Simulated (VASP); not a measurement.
These are PBE GGA, VASP's PBE PAW potentials (set 64) (plane waves; VASP) values and carry that method's errors.

The input files of a VASP run:

### KPOINTS
```
Automatic mesh
0
Gamma
7 7 7
0 0 0
```

**POSCAR**
```
InP
1.0
  0.0000000000   3.0171623489   3.0171623489
  3.0171623489   0.0000000000   3.0171623489
  3.0171623489   3.0171623489   0.0000000000
In P
1 1
Cart
  0.0000000000   0.0000000000   0.0000000000
  1.5085811744   1.5085811744   1.5085811744
```

INCAR:
```
SYSTEM = InP
PREC = Accurate; ENCUT = 400; LREAL = F
LASPH = T
EDIFF = 1E-8; NELM = 100; ALGO = Normal
LMAXMIX = 4
ISMEAR = 0; SIGMA = 0.05
GGA = PE
IBRION = 1; NSW = 30; ISIF = 2
EDIFFG = -0.001
LWAVE = F; LCHARG = F
```

POTCAR, in this order: In_d P (PBE.64 set). Program: vasp_std.

Output

OSZICAR:
```
       N       E                     dE             d eps       ncg     rms          rms(c)
DAV:   1     0.102724747552E+03    0.10272E+03   -0.75406E+03   530   0.127E+03
DAV:   2    -0.165445078665E+01   -0.10438E+03   -0.10132E+03   550   0.288E+02
DAV:   3    -0.857506525075E+01   -0.69206E+01   -0.68754E+01   680   0.841E+01
DAV:   4    -0.876918517341E+01   -0.19412E+00   -0.19398E+00   648   0.158E+01
DAV:   5    -0.877882335216E+01   -0.96382E-02   -0.96379E-02   732   0.281E+00    0.495E+00
DAV:   6    -0.840789446688E+01    0.37093E+00   -0.74203E-01   773   0.144E+01    0.305E+00
DAV:   7    -0.838818440463E+01    0.19710E-01   -0.17195E-01   713   0.330E+00    0.115E+00
DAV:   8    -0.838886372983E+01   -0.67933E-03   -0.13750E-02   639   0.165E+00    0.285E-01
DAV:   9    -0.838966110463E+01   -0.79737E-03   -0.22606E-03   666   0.667E-01    0.181E-01
DAV:  10    -0.838971194942E+01   -0.50845E-04   -0.18825E-04   645   0.117E-01    0.123E-01
DAV:  11    -0.838977632251E+01   -0.64373E-04   -0.57659E-05   580   0.549E-02    0.360E-02
DAV:  12    -0.838978987939E+01   -0.13557E-04   -0.38367E-05   638   0.101E-01    0.174E-02
DAV:  13    -0.838979013884E+01   -0.25944E-06   -0.20050E-06   608   0.134E-02    0.145E-02
DAV:  14    -0.838979050453E+01   -0.36569E-06   -0.99357E-07   595   0.926E-03    0.409E-03
DAV:  15    -0.838979058578E+01   -0.81253E-07   -0.63648E-08   650   0.194E-03    0.247E-03
DAV:  16    -0.838979057904E+01    0.67421E-08   -0.32151E-09   375   0.731E-04
   1 F= -.83897906E+01 E0= -.83897900E+01  d E =-.838979E+01
```

File OUTCAR:
```
------------------------ aborting loop because EDIFF is reached ----------------------------------------
  FORCE on cell =-STRESS in cart. coord.  units (eV):
  Direction    XX          YY          ZZ          XY          YZ          ZX
  --------------------------------------------------------------------------------------
  Total       -0.7220032     -0.7220032     -0.7220032     -0.0000000     -0.0000000     -0.0000000
  in kB      -21.0583175    -21.0583175    -21.0583175     -0.0000000     -0.0000000     -0.0000000
  external PRESSURE =     -21.0583175 kB  Pullay stress =       0.0000000 kB
  volume of cell :       54.93
      direct lattice vectors                 reciprocal lattice vectors
     0.000000000  3.017162349  3.017162349    -0.165718626  0.165718626  0.165718626
     3.017162349  0.000000000  3.017162349     0.165718626 -0.165718626  0.165718626
     3.017162349  3.017162349  0.000000000     0.165718626  0.165718626 -0.165718626
  FREE ENERGIE OF THE ION-ELECTRON SYSTEM (eV)
  ---------------------------------------------------
  free  energy   TOTEN  =        -8.3897905790 eV

  energy  without entropy=       -8.3897893822  energy(sigma->0) =       -8.38978998

 reached required accuracy - stopping structural energy minimisation
```
(Selected blocks of OUTCAR.)

The compound is InP in the zinc blende structure. This cell is one point of a volume scan, at 1.04 of the reference volume. The start is the result of an earlier pass.
